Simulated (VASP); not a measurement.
# CsYCdSe3 (P1) in VASP: a series of runs

Runs on CsYCdSe3. Level: PBE. Tasks: single point.

Everything below comes from runs of VASP 6.6.1. Logs are shortened: lines on timing, memory, paths and dates and some standing lists are left out, and cuts for length are marked.

## 1. The cell of the first run

The typed cell holds 12 atoms: a = 4.225 Å, b = 8.152 Å, c = 11.044 Å, α = 92.11°, β = 90.53°, γ = 76.77°.

## 2. Single point, PBE

INCAR

```
PREC = Accurate ; ENCUT = 520
EDIFF = 1E-6 ; ISMEAR = -1
SIGMA = 0.05 ; LREAL = F
LASPH = T ; NELM = 100
ALGO = Normal ; ISIF = 2
LWAVE = F ; LCHARG = T
GGA = PE ; LELF = T
LVHAR = T ; NBANDS = 62
```

KPOINTS

```
regular mesh
0
Gamma
  4 2 2
```

POSCAR

```
CsYCdSe3
1.0
    4.2239380000      0.0659830000      0.0200560000
    1.9888400000     -7.9042040000      0.1500070000
   -0.0523520000      0.1958040000    -11.0422700000
Cs Y Cd Se
2 2 2 6
Direct
    0.7336856896      0.5141238364      0.7311643326
    0.2546400841      0.5047656306      0.2372402993
    1.0049679519      0.0356295956      0.0131396285
    0.0133939279      0.9964261744      0.5132631723
    0.4828450608      0.0845753506      0.7541534336
    0.5307623509      0.8958197417      0.2505806507
    0.3791880138      0.2632887360      0.9562926054
    0.6633934787      0.7387553026      0.4644334441
    0.6118505310      0.7738331906      0.0334296906
    0.3612726984      0.2400941851      0.5308755803
    0.0721167812      0.8841091162      0.7478107246
    0.9478878708      0.1000930429      0.2545011575
```

Potentials or basis: VASP PAW PBE potentials, release 64 (Cs_sv, Y_sv, Cd, Se).

Started as:

```console
$ cat potpaw_PBE.64/Cs_sv/POTCAR potpaw_PBE.64/Y_sv/POTCAR potpaw_PBE.64/Cd/POTCAR potpaw_PBE.64/Se/POTCAR > POTCAR
$ mpirun -np 1 vasp_std > vasp.out
```

OUTCAR:

```text
PREC = Accurate
   ENCUT = 520
   EDIFF = 1E-6
   ISMEAR = -1
   LREAL = F
   LASPH = T
   NELM = 100
   ISIF = 2
   GGA = PE

 ion  position               nearest neighbor table
   1  0.734  0.514  0.731-
   2  0.255  0.505  0.237-
   3  0.005  0.036  0.013-  12 2.70   7 2.79   7 2.94   9 2.95   9 3.00  11 3.13   6 3.47   5 3.57
                             5 3.60   6 3.68
   4  0.013  0.996  0.513-  10 2.73  11 2.77   8 2.87  12 3.00  10 3.01   8 3.09   5 3.44   5 3.46
                             6 3.60   6 3.71
   5  0.483  0.085  0.754-   7 2.60  11 2.64  11 2.65  10 2.80   4 3.44   4 3.46   3 3.57   3 3.60

   6  0.531  0.896  0.251-   9 2.56  12 2.64  12 2.69   8 2.72   3 3.47   4 3.60   3 3.68   4 3.71

   7  0.379  0.263  0.956-   5 2.60   3 2.79   3 2.94
   8  0.663  0.739  0.464-   6 2.72   4 2.87   4 3.09
   9  0.612  0.774  0.033-   6 2.56   3 2.95   3 3.00
  10  0.361  0.240  0.531-   4 2.73   5 2.80   4 3.01
  11  0.072  0.884  0.748-   5 2.64   5 2.65   4 2.77   3 3.13
  12  0.948  0.100  0.255-   6 2.64   6 2.69   3 2.70   4 3.00

  LATTYP: Found a triclinic cell.
 ALAT       =     4.2245009442
 B/A-ratio  =     3.0806430706
 C/A-ratio  =     3.6146969702
 COS(alpha) =     0.0038426037
 COS(beta)  =     0.4244490951
 COS(gamma) =     0.7925841382

  Lattice vectors:

 A1 = (   4.2239380000,   0.0659830000,   0.0200560000)
 A2 = (  10.4367160000,  -7.7722380000,   0.1901190000)
 A3 = (   6.4066840000,   8.2319740000, -11.1521650000)

Analysis of symmetry for initial positions (statically):
=====================================================================
 Subroutine PRICEL returns:
 Original cell was already a primitive cell.

 Routine SETGRP: Setting up the symmetry group for a
 triclinic supercell.

 Subroutine GETGRP returns: Found  1 space group operations
 (whereof  1 operations were pure point group operations)
 out of a pool of  2 trial point group operations.

The static configuration has the point symmetry C_1 .

Analysis of symmetry for dynamics (positions and initial velocities):
=====================================================================
 Subroutine PRICEL returns:
 Original cell was already a primitive cell.

 Routine SETGRP: Setting up the symmetry group for a
 triclinic supercell.

 Subroutine GETGRP returns: Found  1 space group operations
 (whereof  1 operations were pure point group operations)
 out of a pool of  2 trial point group operations.

The dynamic configuration has the point symmetry C_1 .

 Subroutine INISYM returns: Found  1 space group operations
 (whereof  1 operations are pure point group operations),
 and found     1 'primitive' translations

----------------------------------------------------------------------------------------

                                     Primitive cell

  volume of cell :     369.9908

  direct lattice vectors                    reciprocal lattice vectors
     4.223938000  0.065983000  0.020056000     0.235819326  0.059335137 -0.000065888
     1.988840000 -7.904204000  0.150007000     0.001979858 -0.126059386 -0.002244700
    -0.052352000  0.195804000-11.042270000     0.000455213 -0.001604721 -0.090591703

  length of vectors
     4.224500944  8.151958508 11.044129965     0.243169524  0.126094914  0.090607058

  position of ions in fractional coordinates (direct lattice)
     0.733685690  0.514123836  0.731164333
     0.254640084  0.504765631  0.237240299
     0.004967952  0.035629596  0.013139628
     0.013393928  0.996426174  0.513263172
     0.482845061  0.084575351  0.754153434
     0.530762351  0.895819742  0.250580651
     0.379188014  0.263288736  0.956292605
     0.663393479  0.738755303  0.464433444
     0.611850531  0.773833191  0.033429691
     0.361272698  0.240094185  0.530875580
     0.072116781  0.884109116  0.747810725
     0.947887871  0.100093043  0.254501158

  ion indices of the primitive-cell ions
   primitive index   ion index
                 1           1
                 2           2
                 3           3
                 4           4
                 5           5
                 6           6
                 7           7
                 8           8
                 9           9
                10          10
                11          11
                12          12

----------------------------------------------------------------------------------------

 KPOINTS: regular mesh

Automatic generation of k-mesh.
 Grid dimensions read from file:
 generate k-points for:    4    2    2

 Generating k-lattice:

  Cartesian coordinates                     Fractional coordinates (reciprocal lattice)
     0.058954831  0.014833784 -0.000016472     0.250000000 -0.000000000  0.000000000
     0.000989929 -0.063029693 -0.001122350     0.000000000  0.500000000  0.000000000
     0.000227607 -0.000802361 -0.045295851     0.000000000  0.000000000  0.500000000

  Length of vectors
     0.060792381  0.063047457  0.045303529

[... 35 lines left out ...]
   LNONCOLLINEAR =      F non collinear calculations
   LSORBIT =      F    spin-orbit coupling
   LASPH  =      T    aspherical Exc in radial PAW
   ENCUT  =  520.0 eV  38.22 Ry    6.18 a.u.   7.85 15.16 20.53*2*pi/ulx,y,z
   NELM   =    100;   NELMIN=  2; NELMDL= -5     # of ELM steps
   EDIFF  = 0.1E-05   stopping-criterion for ELM
   LREAL  =      F    real-space projection
   EDIFFG = 0.1E-04   stopping-criterion for IOM
   NSW    =      0    number of steps for IOM
   IBRION =     -1    ionic relax: 0-MD 1-quasi-New 2-CG
   NFREE  =      0    steps in history (QN), initial steepest desc. (CG)
   ISIF   =      2    stress and relaxation
   ISYM   =      2    0-nonsym 1-usesym 2-fastsym
   POTIM  = 0.5000    time-step for ionic-motion
   TEBEG  =    0.0;   TEEND  =   0.0 temperature during run
   PSTRESS=    0.0 pullay stress
   NELECT =     100.0000    total number of electrons
   NUPDOWN=      -1.0000    fix difference up-down
   EMIN   =  10.00;   EMAX   =-10.00  energy-range for DOS
   EFERMI =   0.00;   METHOD = LEGACY
   ISMEAR =    -1;   SIGMA  =   0.05  broadening in eV -4-tet -1-fermi 0-gaus
   EFERMI_NEDOS =   21; number of points for ismear=-14 and -15
   IALGO  =     38    algorithm
   IMIX   =      4    mixing-type and parameters
     AMIX     =   0.40;   BMIX     =  1.00
     AMIX_MAG =   1.60;   BMIX_MAG =  1.00
  volume/ion in A,a.u.               =      30.83       208.07
  Fermi-wavevector in a.u.,A,eV,Ry     =   1.058468  2.000215 15.243357  1.120355
  Thomas-Fermi vector in A             =   2.193779
   LORBIT       =      0    0 simple, 1 ext, 2 COOP (PROOUT), +10 PAW based schemes
   GGA     = PE    functional components
   LHFCALC =     F    Hartree Fock is set to
   AEXX    =    0.0000 exact exchange contribution
   IVDW    =     0    specifies the selected vdW correction
   LEPSILON=     F    determine dielectric tensor
   LRPA    =     F    only Hartree local field effects (RPA)
 non-spin polarized calculation
  energy-cutoff  :      520.00
  volume of cell :      369.99
 maximum number of plane-waves:      9990
 NGX is ok and might be reduce to    32
   NGX = 15   NGY = 31   NGZ = 41

 number of electron     100.0000000 magnetization

 number of electron      99.9999996 magnetization

 Free energy of the ion-electron system (eV)
  ---------------------------------------------------
  ext. energy  EPLUGINS =         0.00000000
  ---------------------------------------------------
  free energy    TOTEN  =       -52.87054814 eV

  energy without entropy =      -52.87054814  energy(sigma->0) =      -52.87054814

 E-fermi :   2.6437     XC(G=0):  -8.8097

 val. band max:        1.6713754607   @ k =   0.0000   0.0000   0.0000
 cond. band min:       3.5968894908   @ k =   0.0000   0.0000   0.0000
 fundamental gap:      1.9255140301
 Fermi energy:         2.6436793819

 k-point     1 :       0.0000    0.0000    0.0000
  band No.  band energies     occupation
      1     -40.5433      2.00000
      2     -40.4502      2.00000
      3     -20.6301      2.00000
      4     -20.5393      2.00000
      5     -20.5220      2.00000
      6     -20.4649      2.00000
[... 769 lines left out ...]
     61       6.4236      0.00000
     62       6.5933      0.00000

------------------------ aborting loop because EDIFF is reached ----------------------------------------

  FORCE on cell =-STRESS in cart. coord.  units (eV):
  Direction    XX          YY          ZZ          XY          YZ          ZX
  --------------------------------------------------------------------------------------
  -------------------------------------------------------------------------------------
  Total        5.4739241      3.7688631      4.5320505     -3.4188837      2.7464465     -0.0908817
  in kB       23.7038244     16.3203706     19.6252133    -14.8048486     11.8929829     -0.3935464
  external PRESSURE =      19.8831361 kB  Pullay stress =       0.0000000 kB

 VOLUME and BASIS-vectors are now :
 -----------------------------------------------------------------------------
  energy-cutoff  :      520.00
  volume of cell :      369.99
      direct lattice vectors                 reciprocal lattice vectors
     4.223938000  0.065983000  0.020056000     0.235819326  0.059335137 -0.000065888
     1.988840000 -7.904204000  0.150007000     0.001979858 -0.126059386 -0.002244700
    -0.052352000  0.195804000-11.042270000     0.000455213 -0.001604721 -0.090591703

 POSITION                                       TOTAL-FORCE (eV/Angst)
 -----------------------------------------------------------------------------------
      4.08328     -3.87216     -7.98188         0.058183     -0.018272     -0.166022
      2.06706     -3.92652     -2.53885        -0.067959      0.272790     -0.093666
      0.09116     -0.27872     -0.13965        -0.303709      0.942134      0.590359
      2.01144     -7.77457     -5.51785        -0.285676      0.314089      0.723752
      2.16823     -0.48897     -8.30520        -0.080311     -0.324850      0.429770
      4.01043     -6.99666     -2.62196         0.256531      0.155621     -0.578859
      2.07524     -1.86882    -10.51254         0.294063     -0.236177      0.037801
      4.24708     -5.70456     -5.00428        -0.449336     -0.527044      0.676053
      4.12170     -6.06962     -0.24079        -0.008190     -0.057938      0.319724
      1.97571     -1.76997     -5.81881         0.723987      0.097216     -0.751931
      2.02382     -6.83700     -8.12346        -0.142073      0.108534     -0.527718
      4.18957     -0.67878     -2.77625         0.004489     -0.726104     -0.659262
 -----------------------------------------------------------------------------------
    total drift:                               -0.000637     -0.000575      0.000301

  FREE ENERGIE OF THE ION-ELECTRON SYSTEM (eV)
  ---------------------------------------------------
  free  energy   TOTEN  =       -52.8705481432 eV

  energy  without entropy=      -52.8705481418  energy(sigma->0) =      -52.87054814
```

Run time: 8.6 min. Hardware: 1 thread of Intel Xeon Platinum 8275CL at 3.00GHz (Skylake/Cascade Lake), shared host; peak memory 0.6 GiB.

Results:

```yaml
Free_energy: -52.8705 eV
Pressure: 2.0 GPa
Largest_force: 1.153 eV/Å
Band_gap_on_the_k_mesh: 1.93 eV
```

Forces in eV/Å, atoms in the order of the input:
```
Cs   0.058 -0.018 -0.166
Cs  -0.068  0.273 -0.094
Y   -0.304  0.942  0.590
Y   -0.286  0.314  0.724
Cd  -0.080 -0.325  0.430
Cd   0.257  0.156 -0.579
Se   0.294 -0.236  0.038
Se  -0.449 -0.527  0.676
Se  -0.008 -0.058  0.320
Se   0.724  0.097 -0.752
Se  -0.142  0.109 -0.528
Se   0.004 -0.726 -0.659
```

Stress tensor (GPa, compression positive):
```
 2.37 -1.48 -0.04
-1.48  1.63  1.19
-0.04  1.19  1.96
```

Caveat: spin-orbit coupling is left out, which moves the levels of the heavy elements; forces of over 1 eV/Å act on the atoms, so gaps and moduli don't describe the material at rest. A k mesh can miss the band edges.

## 3. Single point, PBE

INCAR

```
PREC = Accurate
ENCUT = 520
EDIFF = 1E-7
ISMEAR = -1
SIGMA = 0.05
LREAL = F
LASPH = T
NELM = 100
ALGO = Normal
ISIF = 2
LWAVE = F
LCHARG = F
GGA = PE
NBANDS = 62
```

KPOINTS

```
Automatic mesh
0
Gamma
  4 2 2
```

POSCAR

```
CsYCdSe3
1.0
    4.2239380000      0.0659830000      0.0200560000
    1.9888400000     -7.9042040000      0.1500070000
   -0.0523520000      0.1958040000    -11.0422700000
Cs Y Cd Se
2 2 2 6
Direct
    0.7321998044      0.5107818054      0.7289475665
    0.2613187070      0.5025873251      0.2380194131
    1.0127702138      0.0247421506     -0.0067854150
    0.0100879970      0.9968657187      0.5043071905
    0.4874828377      0.0881619834      0.7512294003
    0.5314702753      0.8986308737      0.2717091766
    0.3899810536      0.2703485514      0.9617933301
    0.6383137369      0.7508517526      0.4527362616
    0.6075845043      0.7625695044      0.0113464422
    0.3883730317      0.2348520860      0.5423064883
    0.0499699627      0.8794278622      0.7513434767
    0.9400762807      0.1140695369      0.2768372263
```

Potentials or basis: VASP PAW PBE potentials, release 64 (Cs_sv, Y_sv, Cd, Se).

Started as:

```console
$ cat potpaw_PBE.64/Cs_sv/POTCAR potpaw_PBE.64/Y_sv/POTCAR potpaw_PBE.64/Cd/POTCAR potpaw_PBE.64/Se/POTCAR > POTCAR
$ mpirun -np 1 vasp_std > vasp.out
```

Run time: 8.8 min. Hardware: 1 thread of Intel Xeon Platinum 8275CL at 3.00GHz (Skylake/Cascade Lake), shared host; peak memory 0.6 GiB.

Results (log left out):

```yaml
Free_energy: -52.3793 eV
Pressure: 2.2 GPa
Largest_force: 3.259 eV/Å
Band_gap_on_the_k_mesh: 1.77 eV
```

Forces on the atoms (eV/Å):
```
Cs   0.104 -0.111 -0.191
Cs  -0.112  0.238  0.068
Y   -0.185  0.724 -0.664
Y   -0.066  0.143 -0.517
Cd  -0.562 -0.252 -0.156
Cd   0.030 -1.191  3.033
Se   0.025  0.414  0.418
Se  -0.141  1.386 -1.870
Se   0.062 -0.903 -1.354
Se   0.205 -0.149 -0.249
Se   0.564 -0.082  0.076
Se   0.078 -0.217  1.405
```

Stress tensor (GPa, compression positive):
```
 2.03 -0.42 -0.36
-0.42  1.78 -1.52
-0.36 -1.52  2.75
```

Levels at points of the mesh, in eV from the valence-band top:
```csv
k point,band 48,band 49,band 50,band 51,band 52,band 53
"(0.00, 0.00, 0.00)",-0.28,-0.15,0.00,1.77,2.17,2.43
"(0.50, 0.00, 0.00)",-1.02,-0.88,-0.74,2.28,2.47,2.52
"(0.00, 0.50, 0.00)",-0.55,-0.25,-0.10,2.00,2.31,2.40
"(0.50, 0.50, 0.00)",-1.11,-0.80,-0.76,2.29,2.43,2.55
"(0.00, 0.00, 0.50)",-0.41,-0.27,-0.06,2.19,2.37,2.41
"(0.50, 0.00, 0.50)",-1.09,-0.82,-0.70,2.31,2.38,2.67
"(0.00, 0.50, 0.50)",-0.60,-0.49,-0.17,2.06,2.32,2.61
"(0.50, 0.50, 0.50)",-1.13,-0.84,-0.69,2.32,2.40,2.60
```

Caveat: spin-orbit coupling is left out, which moves the levels of the heavy elements; forces of over 1 eV/Å act on the atoms, so gaps and moduli don't describe the material at rest. A k mesh can miss the band edges.

## 4. Single point, PBE

INCAR

```
PREC     = Accurate       # precision mode
ENCUT    = 520            # plane-wave cutoff, eV
EDIFF    = 1E-6           # SCF threshold, eV
ISMEAR   = -1             # smearing method
SIGMA    = 0.05           # smearing width, eV
LREAL    = F              # projectors in reciprocal space
LASPH    = T              # aspherical terms in the spheres
NELM     = 100            # most SCF steps
ALGO     = Normal         # electronic algorithm
ISIF     = 2              # what is computed and relaxed
LWAVE    = F              # write WAVECAR
LCHARG   = F              # write CHGCAR
GGA      = PE             # functional
NBANDS   = 62             # bands
```

KPOINTS

```
regular mesh
0
Gamma
  4 2 2
```

POSCAR

```
CsYCdSe3
1.0
    4.2239380000      0.0659830000      0.0200560000
    1.9888400000     -7.9042040000      0.1500070000
   -0.0523520000      0.1958040000    -11.0422700000
Cs Y Cd Se
2 2 2 6
Direct
    0.7319368509      0.5084016118      0.7279251935
    0.2672184858      0.4984997164      0.2384148170
    1.0196617211      0.0059889201     -0.0212237415
    0.0062348909      0.9950438920      0.4996349117
    0.4820246603      0.0936620849      0.7497742271
    0.5288315231      0.9108151424      0.2747584412
    0.4043315669      0.2716998704      0.9630967325
    0.6163154543      0.7478025789      0.4554543988
    0.5999393551      0.7629011811      0.0020825339
    0.4195332961      0.2318608201      0.5556942464
    0.0401090494      0.8759534658      0.7538475856
    0.9326886308      0.1307763803      0.2864885006
```

Started as:

```console
$ cat potpaw_PBE.64/Cs_sv/POTCAR potpaw_PBE.64/Y_sv/POTCAR potpaw_PBE.64/Cd/POTCAR potpaw_PBE.64/Se/POTCAR > POTCAR
$ mpirun -np 1 vasp_std > vasp.out
```

Wall time 9.3 min (1 thread of Intel Xeon Platinum 8275CL at 3.00GHz (Skylake/Cascade Lake), shared host); peak memory 0.6 GiB.

The run converged. Its results:

```
Free energy            : -51.8700 eV
Pressure               : 2.9 GPa
Largest force          : 2.657 eV/Å
Band gap on the k mesh : 1.67 eV
```

Forces on the atoms (eV/Å):
```
Cs   0.205 -0.191 -0.323
Cs  -0.137  0.131  0.137
Y   -0.215 -0.315 -1.236
Y    0.114  0.347 -1.312
Cd  -0.547  0.269 -1.282
Cd   0.077 -0.960  2.476
Se  -0.175  0.820  0.489
Se   0.079  0.905 -1.070
Se   0.292 -0.544 -1.669
Se  -0.434 -0.559  1.156
Se   0.667  0.109  0.977
Se   0.074 -0.012  1.657
```

Stress tensor (GPa, compression positive):
```
 1.92  0.45 -0.23
 0.45  2.04 -1.92
-0.23 -1.92  4.81
```

Levels at points of the mesh, in eV from the valence-band top:
```csv
k point,band 47,band 48,band 49,band 50,band 51,band 52,band 53,band 54
"(0.00, 0.00, 0.00)",-0.52,-0.29,-0.09,0.00,1.67,2.13,2.59,2.90
"(0.50, 0.00, 0.00)",-1.11,-0.94,-0.87,-0.64,2.35,2.40,2.56,2.86
"(0.00, 0.50, 0.00)",-0.85,-0.61,-0.25,-0.10,1.92,2.23,2.53,2.77
"(0.50, 0.50, 0.00)",-1.12,-1.08,-0.82,-0.66,2.39,2.41,2.52,2.78
"(0.00, 0.00, 0.50)",-0.69,-0.49,-0.16,-0.04,2.10,2.20,2.52,2.70
"(0.50, 0.00, 0.50)",-1.13,-0.92,-0.85,-0.58,2.20,2.54,2.61,2.85
"(0.00, 0.50, 0.50)",-0.78,-0.69,-0.56,-0.14,1.99,2.41,2.52,2.73
"(0.50, 0.50, 0.50)",-1.18,-1.05,-0.88,-0.58,2.20,2.47,2.67,2.83
```

Caveat: spin-orbit coupling is left out, which moves the levels of the heavy elements; forces of over 1 eV/Å act on the atoms, so gaps and moduli don't describe the material at rest. A k mesh can miss the band edges.

## 5. The runs side by side

```csv
cell,gap on the mesh (eV),pressure (GPa),largest force (eV/Å)
"as given, atomic positions A",1.93,2.0,1.15
"as given, atomic positions B",1.77,2.2,3.26
"as given, atomic positions C",1.67,2.9,2.66
```

Alike in all rows: task single point; level PBE; potentials or basis VASP PAW PBE potentials, release 64 (Cs_sv, Y_sv, Cd, Se); no spin polarisation; k mesh 4 × 2 × 2; cutoff (eV) 520; smearing fermi-dirac 0.05 eV.

Caveats: spin-orbit coupling is left out, which moves the levels of the heavy elements; forces of over 1 eV/Å act on the atoms, so gaps and moduli don't describe the material at rest.

Absolute energies hang on the potentials; compare differences alone.
